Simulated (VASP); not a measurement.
GaN (zinc blende): one (111) plane of a periodic stack of 12 atoms is slid along ⟨112⟩ by tilting the cell, in parts of the partial Burgers vector. The ends are relaxed; the steps between are rigid, which overstates the barrier, and the cut lies where the cell's boundary falls. Computed with PBE GGA, VASP's PBE PAW potentials (set 64) (plane waves; VASP 6.6.1). Numerical set-up: PREC = Normal, LREAL = Auto, 450 eV cut-off, 6×6×1 Γ-centred mesh, Gaussian smearing of 0.050 eV, potentials Ga N.

**Question.** Give the fault energy along the slip, the stable stacking-fault energy and the barrier.

**Answer.** The fault at full slip costs -64 mJ/m², and the rigid barrier is 2753 mJ/m², at 0.50 of the slip.
| slip | γ (mJ/m²) |
|---|---|
| 0.000 | 0 |
| 0.125 | 527 |
| 0.250 | 1542 |
| 0.375 | 2420 |
| 0.500 | 2753 |
| 0.625 | 2397 |
| 0.750 | 1498 |
| 0.875 | 473 |
| 1.000 | -64 |

Runs of the series that failed, ran out of time, didn't relax or are held back are left out, and so is the opposite way of slip.

The cell is a supercell, built from GaN (zinc blende, a metastable form; wurtzite is the usual one).
